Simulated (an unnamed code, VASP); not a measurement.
**IrPd2 (Pd-Ir-Pd stack, (111) layers) in two plane-wave programs**

One calculation is typed for both programs; each brings its own data sets. How far apart do they land? The cell is taken from a series of runs on this material, whose earlier steps may have relaxed, scaled, displaced or heated it; both programs get it as it stands.

Method: plane waves, with VASP 6.6.1 beside it; PBE, in the unnamed code.

## (1) The starting structure

The cell holds 3 atoms: 2 Pd and 1 Ir. Its edges and angles: a = 2.723 Å, b = 2.723 Å, c = 32.668 Å, α = 90.0°, β = 90.0°, γ = 120.0°. It derives from IrPd2. Vacuum lies along c.

## (2) the unnamed code: zone-centre phonons, PBE

The unnamed code runs on its PAW soft_1 files.

Second derivatives magnify differences that forces hide, and they need a tight electronic threshold.

input.yaml

```yaml
crystal:
  lattice:
    - [2.723033805, 2.895e-06, 0.0]
    - [-1.3615194096, 2.358215003, 0.0]
    - [0.0, 0.0, 32.6681001532]
  atoms:
    - { symbol: Pd, position: [0.0, 0.0, 0.167193955] }
    - { symbol: Ir, position: [0.3333333333, 0.6666666667, 0.2362250931] }
    - { symbol: Pd, position: [0.6666666667, 0.3333333333, 0.3052562312] }
  periodic: [true, true, false]
kpoints:
  mp_grid: { grid: [6, 6, 1] }
hamiltonian:
  xc: pbe
  pseudopotentials: { kind: paw, paw: { folder: soft_1 } }
scf:
  occupations: { method: methfessel_paxton, width: 0.2 }
output:
  eigenvalues: true
phonons:
  method: dfpt
  qmesh: [2, 2, 1]
  temperatures: { t_max: 1000, t_step: 50 }
  qpath:
    path:
      - [0.0, 0.0, 0.0]
      - [0.5, 0.0, 0.0]
      - [0.33333333, 0.33333333, 0.0]
      - [0.0, 0.0, 0.0]
    npoints: 10
```

Command:

```bash
dft run input.yaml --threads 4 --pin off --max-ram 12288MiB --backend cpu --events-out ev --progress --plain --runs-dir out
```

Numbers of over 12 decimals in the logs are rounded to 6 here.

Log:

```text
Warning: crystal.symmetry: narrowed to the stabiliser of the run's FFT grids — unitary ops 12 → 6. A phonons.method: dfpt run fills in the rows of the dynamical matrix that it does not solve by its symmetry operations, which is exact only for operations that map its FFT grids onto themselves: filled in by any other, the frequencies could depend on the order in which like atoms are typed, or, by more than the grids' own error, on where the crystal sits among the grids' points. Excluded: 6 operations. The run can therefore solve more perturbations, solve them on more k-points, or both, and cost more. [rest of the remark cut]
Engine: dft, aarch64-unknown-linux-gnu
Pseudopotentials: kind: paw
Pseudopotential: Pd, paw, valence charge 18, recommended cutoff 420 eV (normal), soft_1/Pd.paw
Pseudopotential: Ir, paw, valence charge 17, recommended cutoff 420 eV (normal), soft_1/Ir.paw
Functional definition: PBE
  parameter kappa = 0.804
  parameter beta = 0.066725
  exchange = pbe_x(kappa = kappa, mu = beta*pi^2/3)
  correlation = pbe_c(beta = beta)
Crystal: 3 atoms, lattice volume = 209.778 Å³
Basis set: ecut = 420 eV, 4159 PW (Γ), exchange–correlation on 40×40×450 points (8 copies of the dense FFT grid, shifted against one another)
Bands: 32, of which v1, the nominal top of the filled ones, is band 27 counted from 1 (26 counted from 0)
Symmetry: 12 space group operations
k-points: 7 of 36 (irreducible under 6 space group operations, time reversal used)
Non-local potential: Pd, projectors of the file, l = 0: 2, l = 1: 2, l = 2: 2, l = 3: 1
Non-local potential: Ir, projectors of the file, l = 0: 3, l = 1: 2, l = 2: 2, l = 3: 1
PAW form: soft (Blöchl's): semilocal exchange-correlation on the pseudo side does not see the compensation charge
PAW one-centre angular grid: Pd, 590 points (default); XC on 64 Gauss nodes
PAW one-centre angular grid: Ir, 590 points (default); XC on 64 Gauss nodes
Initial density: superposition of atomic densities (neutral atoms: chi_scale 0, normalization atom)
Initial wavefunctions: pseudopotential atomic-orbital guess
Functional: x = pbe(κ = 0.804, μ = 0.219515), c = pbe(β = 0.066725)
SCF iter   1: F=—  HF=-25888.368254 eV  |F-HF|=—  |Δ(HF+E_count)|=         —  Δρ=1.26e-1  dr2=8.84e1  ethr=3.10e-3  ⟨swp⟩=14.3  Hψ=1724  notcnv=0
preconditioner: auto → LDOS  [metal: Δε(μ)=0.111 eV  Ē_g=6.607 eV  σ=0.200 eV  W_gap=0.42  n_scr=22 (ndim 8)  ℏωp=13.8 eV  f_vac=0.750  D(μ)=7.21/eV (n_scr^D=24)  β→1.0]
SCF iter   2: F=—  HF=-25884.567692 eV  |F-HF|=—  |Δ(HF+E_count)|=    3.80e0  S|Δr|=    0.00e0  Δρ=8.95e-2  dr2=1.04e1  ethr=3.10e-3  ⟨swp⟩=5.1  Hψ=723  notcnv=0  defer=4
SCF iter   3: F=—  HF=-25881.852045 eV  |F-HF|=—  |Δ(HF+E_count)|=    2.72e0  S|Δr|=    0.00e0  Δρ=4.29e-2  dr2=1.18e1  ethr=3.10e-3  ⟨swp⟩=3.3  Hψ=666  notcnv=0  defer=4
SCF iter   4: F=—  HF=-25881.426876 eV  |F-HF|=—  |Δ(HF+E_count)|=   4.25e-1  S|Δr|=    0.00e0  Δρ=2.06e-2  dr2=6.51e-1  ethr=3.10e-3  ⟨swp⟩=3.7  Hψ=524  notcnv=0  defer=3
SCF iter   5: F=—  HF=-25881.277188 eV  |F-HF|=—  |Δ(HF+E_count)|=   1.50e-1  S|Δr|=    0.00e0  Δρ=5.51e-3  dr2=5.66e-2  ethr=1.23e-3  ⟨swp⟩=3.3  Hψ=511  notcnv=0  defer=4
SCF iter   6: F=—  HF=-25881.282108 eV  |F-HF|=—  |Δ(HF+E_count)|=   4.92e-3  S|Δr|=    0.00e0  Δρ=2.57e-3  dr2=2.54e-2  ethr=1.07e-4  ⟨swp⟩=3.1  Hψ=509  notcnv=0  defer=4
SCF iter   7: F=—  HF=-25881.277485 eV  |F-HF|=—  |Δ(HF+E_count)|=   4.62e-3  S|Δr|=    0.00e0  Δρ=8.71e-4  dr2=2.69e-3  ethr=4.80e-5  ⟨swp⟩=3.3  Hψ=424  notcnv=0  defer=4
SCF iter   8: F=—  HF=-25881.277751 eV  |F-HF|=—  |Δ(HF+E_count)|=   2.66e-4  S|Δr|=    0.00e0  Δρ=4.01e-4  dr2=3.20e-4  ethr=5.08e-6  ⟨swp⟩=3.3  Hψ=453  notcnv=0  defer=4
SCF iter   9: F=—  HF=-25881.277826 eV  |F-HF|=—  |Δ(HF+E_count)|=   7.48e-5  S|Δr|=    0.00e0  Δρ=1.46e-4  dr2=2.81e-5  ethr=6.04e-7  ⟨swp⟩=3.6  Hψ=519  notcnv=0  defer=4
SCF iter  10: F=—  HF=-25881.277815 eV  |F-HF|=—  |Δ(HF+E_count)|=   1.05e-5  S|Δr|=    0.00e0  Δρ=8.87e-5  dr2=3.27e-5  ethr=5.31e-8  ⟨swp⟩=3.7  Hψ=524  notcnv=0  defer=4
SCF iter  11: F=—  HF=-25881.277815 eV  |F-HF|=—  |Δ(HF+E_count)|=   1.76e-7  S|Δr|=    0.00e0  Δρ=2.93e-5  dr2=2.62e-6  ethr=5.31e-8  ⟨swp⟩=1.9  Hψ=260  notcnv=0  defer=4
SCF iter  12: F=—  HF=-25881.277796 eV  |F-HF|=—  |Δ(HF+E_count)|=   1.97e-5  S|Δr|=    0.00e0  Δρ=2.65e-6  dr2=8.34e-9  ethr=4.95e-9  ⟨swp⟩=2.4  Hψ=391  notcnv=0  defer=4
SCF iter  13: F=—  HF=-25881.277796 eV  |F-HF|=—  |Δ(HF+E_count)|=   3.07e-8  S|Δr|=    0.00e0  Δρ=8.78e-7  dr2=6.97e-10  ethr=1.57e-11  ⟨swp⟩=4.3  Hψ=631  notcnv=0  defer=4
SCF iter  14: F=—  HF=-25881.277796 eV  |F-HF|=—  |Δ(HF+E_count)|=   4.30e-9  S|Δr|=    0.00e0  Δρ=1.81e-7  dr2=3.34e-11  ethr=1.32e-12  ⟨swp⟩=3.4  Hψ=528  notcnv=0  defer=4
SCF iter  15: F=—  HF=-25881.277796 eV  |F-HF|=—  |Δ(HF+E_count)|=  9.39e-10  S|Δr|=    0.00e0  Δρ=1.02e-7  dr2=6.09e-11  ethr=1.00e-12  ⟨swp⟩=22.0  Hψ=1954  notcnv=0
SCF iter  16: F=-25881.277796 eV  HF=-25881.277796 eV  |F-HF|=1.27e-10  |Δ(HF+E_count)|=  9.09e-11  S|Δr|=    0.00e0  Δρ=4.98e-8  dr2=4.30e-12  ethr=1.00e-12  ⟨swp⟩=9.4  Hψ=1471  notcnv=0
SCF 1 converged in 16 iterations: F = -25881.277796 eV  dr2 = 4.30e-12
  greatest PAW one-centre occupation: 1.000 electrons in one spin orbital (limit 2), on the Ir atom at site 1 (counted from 0), in its partial waves of l = 0
phonons: the bands overlap, so this run is a metal and interpolates without the dipole-dipole term. If the crystal is really an insulator or semiconductor, its LO-TO splitting is missing
NSCF: frozen V_eff on 7 k-points
NSCF: frozen V_eff on 20 k-points
DFPT response loops at q = (0, 0, 0) (fractional): preconditioner auto → none (partly filled bands, converged f_vac=0.744); β = 0.50; Broyden in place of MSR1
NSCF: frozen V_eff on 40 k-points
DFPT response loops at q = (0, -0.5, 0) (fractional): mixed as the last ones told, above
SCF converged after 16 iterations
Stability not checked: this state was not tested for a lower state beside it, because cold or Methfessel-Paxton smearing, or corrected tetrahedra, fill the levels in a way that the test cannot read (fill_not_monotonic; see scf.lower_state_search)
Free energy (F): -25881.277796 eV
Harris-Foulkes:  -25881.277796 eV  (|F-HF|=1.27e-10)
Internal energy: -25881.283118 eV  (E = F + TS)
E sigma→0 (E₀):  -25881.279126 eV
Entropy (-TS):   0.005322 eV (1.774 meV/atom)
Fermi energy:    -5.005627 eV
--- Per-component energies (eV) ---
  E_band       = -1767.425409
  E_kinetic    = 1436.191063
  E_local      = -241552.734655  (includes V_loc(G=0)·N_el)
  E_nonlocal   = 932.160870
  E_hartree    = 119578.248946
  E_xc         = -505.389857
  E_vxc        = -604.376056  (∫ρ·V_xc dr)
  E_paw        = -16887.649926  (= ΣΔE_a)
  E_vpaw       = -1135.165169  (= ΣTr[D̂ρ^β])
  E_aug_tail   = 0.000823  (compensation charges beyond the density's cutoff)
  E_ewald      = 111117.889619
  E_smearing   = 0.005322  (= −TS)
  E_closure    = 0.000000  (closes the sum)
  Σ components = -25881.277796   (vs F -25881.277796, Δ=0.00e0)
--- Band table (eV; the first three rows and the last of 7) ---
  k-point 0: bands = [... 23 lower, -6.1728, -6.1728, -6.0850, -6.0850, -5.4996, -4.8274, -4.8274, -4.1835, ... 1 higher]
  k-point 1: bands = [... 23 lower, -7.1025, -6.7966, -6.4878, -5.9874, -5.4780, -4.8138, -4.0227, -1.8192, ... 1 higher]
  k-point 2: bands = [... 23 lower, -5.9317, -5.8688, -5.7975, -4.9624, -4.8082, -4.5750, -2.0010, 1.0176, ... 1 higher]
  k-point 6: bands = [... 23 lower, -6.5418, -5.5602, -5.5602, -4.7768, 0.5232, 1.8072, 1.8072, 2.1822, ... 1 higher]
--- Phonons (Γ-DFPT): 6 representative perturbations + reference (Σ response iterations 35) ---
  ASR residual: 1.156e-4 → 0.000e0 eV/Å²; symmetrization residual: 6.804e-5 eV/Å²
  The last average, over the group as it would stand without the narrowing to the FFT grids, took up to 1.377e-5 eV/Å² of the zone centre's force constants
  ASR residual per site (eV/Å²): 1.16e-4 1.09e-4 9.42e-5
  Γ frequencies (cm⁻¹): 0.00 0.00 0.00 61.00 61.00 92.95 92.95 123.23 170.85
--- Phonons (arbitrary-q DFPT): 2 irreducible q on the 2×2×1 mesh ---
  q = [0.0000, 0.0000, 0.0000] (star 1, of the zone-centre solve; hermiticity 8.25e-6, symmetrization 3.14e-6, taken by the last average 1.27e-6): -0.00 -0.00 0.00 61.00 61.00 92.95 92.95 123.23 170.85
  q = [0.0000, -0.5000, 0.0000] (star 3, 9 solved perturbations in 159 linear systems a pass and spin channel, the states on 20 of 36 k-point pairs; hermiticity 5.58e-6, symmetrization 1.43e-6, taken by the last average 7.14e-7): -79.73 94.35 107.74 129.62 143.76 152.22 156.22 221.40 227.55
  sum rule: each row above includes the acoustic sum rule's correction from the zone centre's row sums; it moved no ω² by more than (0.54 cm⁻¹)²
  mesh force constants: q→R imaginary residual 2.20e-17; ASR residual 1.156e-4 → 0.000e0 eV/Å²; symmetrization residual 7.105e-15 eV/Å²
  interpolated dispersion: 31 rows × 9 modes
  density of states and harmonic sums: on the 26×26×1 q-mesh, interpolated from the force constants of a 2×2×1 supercell (no non-analytic term)
  largest difference from the sums on the solved wave vectors: F 1.49e-1 eV, S 2.01e-4 and C_V 5.23e-5 eV/K
  zero-point energy: 0.068291 eV/cell   skipped modes (ω ≤ 0): 63, of them read as no rigid motion or as one in doubt: 60 (8.920e-1 modes/cell left out, lowest -79.73 cm⁻¹)   left out of the sums: 9.96e-2 of the cell's modes: C_V's classical limit lies that fraction below 3 k_B per atom; for a crystal, a wire or a layer, F and S can be off by more, and a phonons.interpolated_qmesh denser along its periods is the remedy for the sampling
```

Wall time 62 s (4 threads of Arm Neoverse V2, shared host); peak memory 0.92 GiB.

The column dr2 measures how far the density is from self-consistency, as an energy; F and HF (Harris–Foulkes) agree once it is small.

[end of part 1 of 2]

[Lines on the potential files, build, host, timing and source positions are cut from VASP's logs without a mark.]

[Logs are printed without paths, hosts, clocks, repeated set-up lines and the standing remarks that a program may print on its own settings, such as how far it seeks lower states.]

[Hosts, paths, dates, database ids (printed as entryN), source tags and the programs' standing remarks are cut or masked in the printed files.]

[VASP runs that did not converge can be left out without a line of their own.]
